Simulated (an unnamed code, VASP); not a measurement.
# HfTe2: VASP beside the unnamed code

Aim: how closely do two programs agree when they are given the same cell, functional and k mesh? The cell is taken from a series of runs on this material, whose earlier steps may have relaxed, scaled, displaced or heated it; both programs get it as it stands.

Main program and level: unnamed code; plane waves, with VASP 6.6.1 beside it; PBEsol.

### 1. The starting structure

The cell holds 3 atoms: 1 Hf and 2 Te. Its edges and angles: a = 3.880 Å, b = 4.027 Å, c = 30.424 Å, α = 90.0°, β = 90.0°, γ = 118.8°. Vacuum lies along c.

### 2. VASP: zone-centre phonons, PBEsol

Second derivatives magnify differences that forces hide, and they need a tight electronic threshold.

Lines of VASP's logs that name or quote its potential files are left out.

File INCAR:

```
SYSTEM = HfTe2
PREC = Accurate
ENCUT = 500
EDIFF = 1E-08
NELM = 120
ISMEAR = 1
SIGMA = 0.2
LREAL = .FALSE.
ALGO = Normal
GGA = PS
NBANDS = 17
LASPH = .TRUE.
LORBIT = 11
LWAVE = .FALSE.
LCHARG = .FALSE.
ISIF = 2
IBRION = 8
GGA_COMPAT = .FALSE.
NELMDL = -8
KPAR = 2
```

File POSCAR:

```
HfTe2
1.0
    3.8802843735      0.0000000000      0.0000000000
   -1.9401421868      3.5284460834      0.0000000000
    0.0000000000      0.0000000000     30.4240000000
Hf Te
1 2
Direct
    0.0000000000      0.0000000000      0.3286878780
    0.3290401729      0.6580803458      0.3857178846
    0.6709598271      0.3419196542      0.2716578714
```

File KPOINTS:

```
Automatic mesh
0
Gamma
12 12 1
0 0 0
```

PAW data sets: Hf_pv and Te (PBE family, release 64).

Started as:

```
$ mpirun -np 2 vasp_std
```

Numbers of over 12 decimals in the logs are rounded to 6 here.

What it wrote:

```text
[banner, memory and clock lines left out]
running    2 mpi-ranks, on    1 nodes
 distrk:  each k-point on    1 cores,    2 groups
 distr:  one band on    1 cores,    1 groups

 POSCAR found type information on POSCAR HfTe
 POSCAR found :  2 types and       3 ions
|                                                                             |
|               ----> ADVICE to this user running VASP <----                  |
|                                                                             |
|     You enforced a specific xc type in the INCAR file but a different       |
|     [... a line on the potential file left out ...]
|     I HOPE YOU KNOW WHAT YOU ARE DOING!                                     |
|                                                                             |

 LDA part: xc-table for (Slater+PW92), standard interpolation
 POSCAR, INCAR and KPOINTS ok, starting setup
 FFT: planning ... GRIDC
 FFT: planning ... GRID_SOFT
 FFT: planning ... GRID
 WAVECAR not read
 entering main loop
       N       E                     dE             d eps       ncg     rms          rms(c)
DAV:   1     0.933564712229E+02    0.93356E+02   -0.83947E+03  1838   0.855E+02
DAV:   2    -0.109364877778E+02   -0.10429E+03   -0.10222E+03  1915   0.149E+02
DAV:   3    -0.206066582815E+02   -0.96702E+01   -0.96395E+01  2164   0.446E+01
DAV:   4    -0.208504860250E+02   -0.24383E+00   -0.24353E+00  2354   0.789E+00
DAV:   5    -0.208536414991E+02   -0.31555E-02   -0.31548E-02  2362   0.915E-01
DAV:   6    -0.208537145746E+02   -0.73075E-04   -0.73073E-04  2379   0.100E-01
DAV:   7    -0.208537161752E+02   -0.16006E-05   -0.16006E-05  2340   0.155E-02
DAV:   8    -0.208537162143E+02   -0.39171E-07   -0.38664E-07  2387   0.199E-03    0.429E+01
DAV:   9    -0.199448091573E+02    0.90891E+00   -0.29592E+00  1622   0.736E+00    0.306E+01
DAV:  10    -0.198800277864E+02    0.64781E-01   -0.15165E+00  1861   0.634E+00    0.955E+00
DAV:  11    -0.198253383337E+02    0.54689E-01   -0.22995E-01  1844   0.244E+00    0.988E-01
DAV:  12    -0.198224916201E+02    0.28467E-02   -0.28074E-02  2126   0.860E-01    0.565E-01
DAV:  13    -0.198222794967E+02    0.21212E-03   -0.36721E-03  1970   0.299E-01    0.237E-01
DAV:  14    -0.198222069508E+02    0.72546E-04   -0.20927E-04  2286   0.733E-02    0.133E-01
[...]
DAV:  24    -0.198228644984E+02   -0.91943E-05   -0.45090E-07  1700   0.136E-03    0.539E-04
DAV:  25    -0.198228655184E+02   -0.10201E-05   -0.91589E-09  1635   0.274E-04    0.400E-04
DAV:  26    -0.198228673159E+02   -0.17975E-05   -0.42611E-08  1668   0.530E-04    0.453E-04
DAV:  27    -0.198228674048E+02   -0.88883E-07   -0.12059E-10  1764   0.114E-04    0.350E-04
DAV:  28    -0.198228675706E+02   -0.16583E-06   -0.59929E-10  1373   0.120E-04    0.139E-04
DAV:  29    -0.198228675860E+02   -0.15417E-07    0.62164E-10  1489   0.357E-05    0.984E-05
DAV:  30    -0.198228675961E+02   -0.10078E-07    0.66419E-10  1163   0.190E-05    0.259E-05
DAV:  31    -0.198228676031E+02   -0.69317E-08    0.67311E-10  1202   0.135E-05
   1 F= -.19822868E+02 E0= -.19822442E+02  d E =-.127639E-02
 Linear response reoptimize wavefunctions to high precision
DAV:   1    -0.198228676049E+02   -0.18636E-08    0.68376E-10  1409   0.720E-06
DAV:   2    -0.198228676050E+02   -0.59117E-10    0.67804E-10   871   0.298E-06
 Linear response DOF=           6
 Linear response progress:
  Degree of freedom:   1/  6
       N       E                     dE             d eps       ncg     rms          rms(c)
RMM:   1    -0.215311486041E+00   -0.21531E+00    0.47896E+00  1593   0.132E+01
RMM:   2    -0.224760212354E+00   -0.94487E-02   -0.39556E-02  2253   0.126E+00    0.437E-01
RMM:   3    -0.224349794115E+00    0.41042E-03   -0.22554E-03  3110   0.232E-01    0.127E-01
RMM:   4    -0.224042953371E+00    0.30684E-03   -0.19923E-04  3187   0.694E-02    0.111E-01
RMM:   5    -0.223696661195E+00    0.34629E-03   -0.46680E-05  2952   0.429E-02    0.974E-03
RMM:   6    -0.223663621114E+00    0.33040E-04   -0.56608E-06  3386   0.129E-02    0.254E-03
RMM:   7    -0.223671886344E+00   -0.82652E-05   -0.11895E-06  3108   0.439E-03    0.428E-03
RMM:   8    -0.223671498317E+00    0.38803E-06    0.18518E-06  3391   0.150E-03    0.200E-03
RMM:   9    -0.223671031743E+00    0.46657E-06    0.90939E-07  3402   0.585E-04    0.440E-04
RMM:  10    -0.223670807683E+00    0.22406E-06    0.77334E-07  3497   0.253E-04    0.365E-04
RMM:  11    -0.223670789319E+00    0.18363E-07    0.44757E-07  3571   0.117E-04    0.159E-04
RMM:  12    -0.223670737465E+00    0.51854E-07    0.30597E-07  3508   0.670E-05    0.668E-05
RMM:  13    -0.223670698040E+00    0.39425E-07    0.17963E-07  3347   0.451E-05    0.733E-06
RMM:  14    -0.223670683045E+00    0.14995E-07    0.69379E-08  3374   0.279E-05    0.783E-06
RMM:  15    -0.223670676761E+00    0.62838E-08    0.46139E-08  2921   0.205E-05    0.743E-06
 first order change of Fermi-energy   0.18119E-02
 force on displaced ion       1 direction 1 :  -3.153   0.000   0.000
 Linear response progress:
  Degree of freedom:   2/  6
       N       E                     dE             d eps       ncg     rms          rms(c)
RMM:   1    -0.217114833087E+00   -0.21711E+00    0.47536E+00  1580   0.132E+01
RMM:   2    -0.226157331125E+00   -0.90425E-02   -0.40599E-02  2244   0.128E+00    0.437E-01
[...]
RMM:   5    -0.266235921707E+00    0.38484E-03   -0.10303E-04  3010   0.546E-02    0.268E-02
RMM:   6    -0.266186068835E+00    0.49853E-04   -0.19519E-05  3422   0.212E-02    0.101E-02
RMM:   7    -0.266199867528E+00   -0.13799E-04   -0.71884E-06  3129   0.817E-03    0.630E-03
RMM:   8    -0.266216071722E+00   -0.16204E-04    0.26164E-06  3303   0.594E-03    0.208E-03
RMM:   9    -0.266214247911E+00    0.18238E-05   -0.23890E-07  3151   0.276E-03    0.111E-03
RMM:  10    -0.266213797301E+00    0.45061E-06    0.25810E-06  3094   0.199E-03    0.127E-03
RMM:  11    -0.266214031838E+00   -0.23454E-06    0.34519E-06  3330   0.103E-03    0.553E-04
RMM:  12    -0.266213673713E+00    0.35812E-06    0.33855E-06  3088   0.644E-04    0.278E-04
RMM:  13    -0.266213215139E+00    0.45857E-06    0.22885E-06  3104   0.456E-04    0.957E-05
RMM:  14    -0.266213033636E+00    0.18150E-06    0.13706E-06  3058   0.342E-04    0.107E-04
RMM:  15    -0.266213053498E+00   -0.19863E-07    0.86979E-07  3319   0.177E-04    0.751E-05
RMM:  16    -0.266213062065E+00   -0.85670E-08    0.55033E-07  3099   0.140E-04    0.195E-05
RMM:  17    -0.266213072352E+00   -0.10286E-07    0.34361E-07  3235   0.824E-05    0.252E-05
RMM:  18    -0.266213039953E+00    0.32399E-07    0.19808E-07  3152   0.745E-05    0.188E-05
RMM:  19    -0.266213030115E+00    0.98385E-08    0.13734E-07  3159   0.485E-05    0.148E-05
RMM:  20    -0.266213022827E+00    0.72875E-08    0.84462E-08  3317   0.318E-05    0.806E-06
 first order change of Fermi-energy  -0.77793E-03
 force on displaced ion       1 direction 3 :  -0.000   0.714 -11.746
 Linear response progress:
  Degree of freedom:   4/  6
       N       E                     dE             d eps       ncg     rms          rms(c)
RMM:   1    -0.430248538219E-01   -0.43025E-01    0.47417E-02  6147   0.102E+00
RMM:   2    -0.437531200942E-01   -0.72827E-03   -0.23067E-03  4797   0.247E-01    0.278E-01
RMM:   3    -0.438545800316E-01   -0.10146E-03   -0.27989E-04  4436   0.904E-02    0.174E-01
RMM:   4    -0.440484723290E-01   -0.19389E-03   -0.90892E-05  4421   0.522E-02    0.119E-02
RMM:   5    -0.440352603112E-01    0.13212E-04   -0.56374E-06  4649   0.136E-02    0.689E-03
RMM:   6    -0.440223557996E-01    0.12905E-04   -0.91399E-07  4609   0.540E-03    0.301E-03
RMM:   7    -0.440216680793E-01    0.68772E-06   -0.84735E-08  4981   0.156E-03    0.209E-03
RMM:   8    -0.440202488573E-01    0.14192E-05    0.41869E-08  4728   0.580E-04    0.551E-04
RMM:   9    -0.440206569477E-01   -0.40809E-06   -0.43895E-08  4868   0.199E-04    0.312E-04
RMM:  10    -0.440206972229E-01   -0.40275E-07    0.61144E-09  4881   0.832E-05    0.683E-05
RMM:  11    -0.440206706331E-01    0.26590E-07    0.71476E-09  5070   0.276E-05    0.240E-05
RMM:  12    -0.440206465289E-01    0.24104E-07   -0.15081E-09  4683   0.147E-05    0.317E-06
RMM:  13    -0.440206460569E-01    0.47196E-09   -0.29956E-09  4923   0.887E-06    0.135E-06
 first order change of Fermi-energy  -0.95722E-03
 force on displaced ion       2 direction 1 :  -3.211   0.003   0.001
 Linear response progress:
  Degree of freedom:   5/  6
       N       E                     dE             d eps       ncg     rms          rms(c)
RMM:   1    -0.440729164089E-01   -0.44073E-01    0.51728E-02  3582   0.103E+00
RMM:   2    -0.448331080307E-01   -0.76019E-03   -0.24752E-03  2768   0.253E-01    0.291E-01
RMM:   3    -0.449319714961E-01   -0.98863E-04   -0.30105E-04  2549   0.948E-02    0.182E-01
RMM:   4    -0.451402121634E-01   -0.20824E-03   -0.10027E-04  2555   0.550E-02    0.129E-02
RMM:   5    -0.451266581571E-01    0.13554E-04   -0.60464E-06  2743   0.142E-02    0.704E-03
RMM:   6    -0.451126571962E-01    0.14001E-04   -0.10357E-06  2677   0.566E-03    0.306E-03
RMM:   7    -0.451114536675E-01    0.12035E-05   -0.91804E-08  2896   0.152E-03    0.233E-03
RMM:   8    -0.451104860049E-01    0.96766E-06   -0.49236E-08  2788   0.631E-04    0.708E-04
RMM:   9    -0.451104141180E-01    0.71887E-07    0.44445E-12  2850   0.210E-04    0.166E-04
RMM:  10    -0.451105789137E-01   -0.16480E-06    0.28756E-08  2742   0.992E-05    0.603E-05
RMM:  11    -0.451105353385E-01    0.43575E-07    0.24664E-08  2719   0.383E-05    0.337E-05
RMM:  12    -0.451105223635E-01    0.12975E-07    0.95946E-09  2740   0.191E-05    0.748E-06
RMM:  13    -0.451104991924E-01    0.23171E-07    0.18682E-08  2665   0.255E-05    0.942E-06
RMM:  14    -0.451105136803E-01   -0.14488E-07    0.22641E-08  2588   0.101E-05    0.601E-06
RMM:  15    -0.451105178090E-01   -0.41287E-08    0.29750E-08  2633   0.160E-05    0.373E-06
 first order change of Fermi-energy   0.73070E-01
 force on displaced ion       2 direction 2 :   0.000  -3.324   0.333
 Linear response progress:
  Degree of freedom:   6/  6
       N       E                     dE             d eps       ncg     rms          rms(c)
RMM:   1    -0.767611558582E-01   -0.76761E-01    0.64912E-02  3607   0.106E+00
RMM:   2    -0.767965465518E-01   -0.35391E-04   -0.23735E-03  2795   0.250E-01    0.406E-01
RMM:   3    -0.767015864567E-01    0.94960E-04   -0.40615E-04  2551   0.100E-01    0.232E-01
RMM:   4    -0.767244139969E-01   -0.22828E-04   -0.75106E-05  2619   0.436E-02    0.570E-02
RMM:   5    -0.767265185402E-01   -0.21045E-05   -0.13272E-05  2577   0.189E-02    0.124E-02
RMM:   6    -0.767138008408E-01    0.12718E-04   -0.13933E-06  2619   0.668E-03    0.727E-03
RMM:   7    -0.767069987687E-01    0.68021E-05   -0.27878E-07  2732   0.313E-03    0.284E-03
RMM:   8    -0.767126109027E-01   -0.56121E-05   -0.17972E-07  2632   0.162E-03    0.253E-03
RMM:   9    -0.767134480606E-01   -0.83716E-06   -0.26511E-08  2761   0.582E-04    0.907E-04
RMM:  10    -0.767126723781E-01    0.77568E-06    0.10574E-08  2635   0.388E-04    0.548E-04
RMM:  11    -0.767135443282E-01   -0.87195E-06   -0.66365E-09  2738   0.294E-04    0.189E-04
RMM:  12    -0.767137592722E-01   -0.21494E-06    0.20228E-09  2678   0.928E-05    0.163E-04
RMM:  13    -0.767144644423E-01   -0.70517E-06   -0.13341E-08  2819   0.243E-04    0.215E-04
RMM:  14    -0.767144935663E-01   -0.29124E-07    0.90018E-09  2837   0.582E-05    0.130E-04
RMM:  15    -0.767145354446E-01   -0.41878E-07    0.88466E-09  2885   0.749E-05    0.139E-05
RMM:  16    -0.767145569582E-01   -0.21514E-07    0.20592E-08  2830   0.223E-05    0.309E-05
RMM:  17    -0.767145509868E-01    0.59714E-08    0.19673E-08  2767   0.374E-05    0.625E-06
 first order change of Fermi-energy  -0.30171E-01
 force on displaced ion       2 direction 3 :  -0.000   0.342  -7.402
 Linear response finished
```

From OUTCAR (step 2):

```text
ion  position               nearest neighbor table
   1  0.000  0.000  0.329-   3 2.87   2 2.87   3 2.87   2 2.87   3 2.90   2 2.90
   2  0.329  0.658  0.386-   1 2.87   1 2.87   1 2.90
   3  0.671  0.342  0.272-   1 2.87   1 2.87   1 2.90

  LATTYP: Found a base centered orthorhombic cell.
 ALAT       =     3.8802843735
 B/A-ratio  =     1.8186533479
 C/A-ratio  =     7.8406624545

 Subroutine GETGRP returns: Found  4 space group operations
 (whereof  2 operations were pure point group operations)

The static configuration has the point symmetry C_1h.
 The point group associated with its full space group is C_2h.

 Found     43 irreducible k-points:

   k-points           NKPTS =     43   k-points in BZ     NKDIM =     43   number of bands    NBANDS=     17

   dimension x,y,z NGX =    28 NGY =   30 NGZ =  224
   dimension x,y,z NGXF=    56 NGYF=   60 NGZF=  448

   ENCUT  =  500.0 eV  36.75 Ry    6.06 a.u.   7.07  7.34 55.47*2*pi/ulx,y,z

   NELECT =      22.0000    total number of electrons

 k-points in reciprocal lattice and weights: Automatic mesh
   0.00000000  0.00000000  0.00000000       0.007
   0.08333333 -0.00000000  0.00000000       0.028
   0.16666667  0.00000000  0.00000000       0.028
   0.25000000  0.00000000  0.00000000       0.028
   0.33333333 -0.00000000  0.00000000       0.028
   0.41666667  0.00000000  0.00000000       0.028
   0.50000000  0.00000000  0.00000000       0.014
   0.00000000  0.08333333  0.00000000       0.014
   0.08333333  0.08333333  0.00000000       0.028
[...]
0.16666667  0.41666667  0.00000000       0.014
   0.00000000  0.50000000  0.00000000       0.007

 average (electrostatic) potential at core
       1 -45.7098       2 -96.3468       3 -96.3468

  Total       -0.3124783     -1.8448364     -0.0576824      0.0000000      0.0019454     -0.0000000
  in kB       -1.2018967     -7.0958608     -0.2218660      0.0000000      0.0074825     -0.0000000
  external PRESSURE =      -2.8398745 kB  Pullay stress =       0.0000000 kB

  energy-cutoff  :      500.00
  volume of cell :      416.55
      direct lattice vectors                 reciprocal lattice vectors
     3.880284373  0.000000000  0.000000000     0.257713070  0.141705439  0.000000000
    -1.940142187  3.528446083  0.000000000     0.000000000  0.283410877  0.000000000
     0.000000000  0.000000000 30.424000000     0.000000000  0.000000000  0.032868788

 POSITION                                       TOTAL-FORCE (eV/Angst)
 -----------------------------------------------------------------------------------
      0.00000      0.00000     10.00000         0.000000      0.000000     -0.000000
     -0.00000      2.32200     11.73508        -0.000000      0.000190     -0.014527
      1.94014      1.20645      8.26492         0.000000     -0.000190      0.014527
 -----------------------------------------------------------------------------------
    total drift:                                0.000000     -0.000000     -0.000002

 Eigenvectors and eigenvalues of the dynamical matrix
 ----------------------------------------------------

   1 f  =    5.241390 THz    32.932622 2PiTHz  174.833937 cm-1    21.676636 meV
             X         Y         Z           dx          dy          dz
      0.000000  0.000000 10.000000    -0.000000    0.066660   -0.764256
     -0.000000  2.322001 11.735081     0.000000   -0.039101    0.451892
      1.940142  1.206445  8.264919     0.000000   -0.039101    0.451892

   2 f  =    4.142386 THz    26.027377 2PiTHz  138.175113 cm-1    17.131523 meV
             X         Y         Z           dx          dy          dz
      0.000000  0.000000 10.000000     0.000000   -0.000000    0.000000
     -0.000000  2.322001 11.735081     0.000000   -0.055124    0.704955
      1.940142  1.206445  8.264919    -0.000000    0.055124   -0.704955

   3 f  =    3.048629 THz    19.155099 2PiTHz  101.691308 cm-1    12.608110 meV
             X         Y         Z           dx          dy          dz
      0.000000  0.000000 10.000000     0.000000    0.000000    0.000000
     -0.000000  2.322001 11.735081     0.707107   -0.000000   -0.000000
      1.940142  1.206445  8.264919    -0.707107    0.000000    0.000000

   4 f  =    3.029265 THz    19.033434 2PiTHz  101.045406 cm-1    12.528028 meV
             X         Y         Z           dx          dy          dz
      0.000000  0.000000 10.000000     0.000000    0.000000    0.000000
     -0.000000  2.322001 11.735081     0.000000    0.704955    0.055124
      1.940142  1.206445  8.264919    -0.000000   -0.704955   -0.055124

   5 f  =    2.888701 THz    18.150244 2PiTHz   96.356697 cm-1    11.946702 meV
             X         Y         Z           dx          dy          dz
      0.000000  0.000000 10.000000     0.000000   -0.763033   -0.066370
     -0.000000  2.322001 11.735081    -0.000000    0.452924    0.039346
      1.940142  1.206445  8.264919    -0.000000    0.452924    0.039346

   6 f  =    2.706119 THz    17.003046 2PiTHz   90.266408 cm-1    11.191603 meV
             X         Y         Z           dx          dy          dz
      0.000000  0.000000 10.000000     0.767791    0.000000    0.000000
     -0.000000  2.322001 11.735081    -0.453043   -0.000000   -0.000000
      1.940142  1.206445  8.264919    -0.453043   -0.000000   -0.000000

   7 f/i=    0.000412 THz     0.002589 2PiTHz    0.013744 cm-1     0.001704 meV
             X         Y         Z           dx          dy          dz
      0.000000  0.000000 10.000000     0.000000    0.020812   -0.641138
     -0.000000  2.322001 11.735081     0.000000    0.017654   -0.542165
      1.940142  1.206445  8.264919     0.000000    0.017654   -0.542165

   8 f/i=    0.002927 THz     0.018393 2PiTHz    0.097643 cm-1     0.012106 meV
             X         Y         Z           dx          dy          dz
      0.000000  0.000000 10.000000     0.640700    0.000000    0.000000
     -0.000000  2.322001 11.735081     0.542910    0.000000    0.000000
      1.940142  1.206445  8.264919     0.542910    0.000000    0.000000

   9 f/i=    0.005621 THz     0.035321 2PiTHz    0.187511 cm-1     0.023248 meV
             X         Y         Z           dx          dy          dz
      0.000000  0.000000 10.000000    -0.000000    0.642577    0.021236
     -0.000000  2.322001 11.735081    -0.000000    0.541313    0.017403
      1.940142  1.206445  8.264919    -0.000000    0.541313    0.017403

 ELASTIC MODULI CONTR FROM IONIC RELAXATION (kBar)
 Direction    XX          YY          ZZ          XY          YZ          ZX
 --------------------------------------------------------------------------------
 XX         -75.2835    -47.8376   -112.0860      0.0000     45.6347     -0.0000
 YY         -47.8376    -69.4717   -111.0193      0.0000    -30.4089      0.0000
 ZZ        -112.0860   -111.0193   -207.4110      0.0000      7.4390     -0.0000
 XY           0.0000      0.0000      0.0000    -19.0739      0.0000     43.4029
 YZ          45.6347    -30.4089      7.4390      0.0000   -117.9819      0.0000
 ZX          -0.0000      0.0000     -0.0000     43.4029      0.0000    -98.7639
 --------------------------------------------------------------------------------
```

Energies printed during the response cycles are not total energies of the cell. Harder data sets than Hf_pv exist (the GW ones), and pressures, volumes and forces can shift noticeably with them.

(Part 1 of 2 ends here.)

[Lines on the potential files, build, host, timing and source positions are cut from VASP's logs without a mark.]

[Logs are printed without paths, hosts, clocks, repeated set-up lines and the standing remarks that a program may print on its own settings, such as how far it seeks lower states.]

[Hosts, paths, dates, database ids (printed as entryN), source tags and the programs' standing remarks are cut or masked in the printed files.]

[VASP runs that did not converge can be left out without a line of their own.]
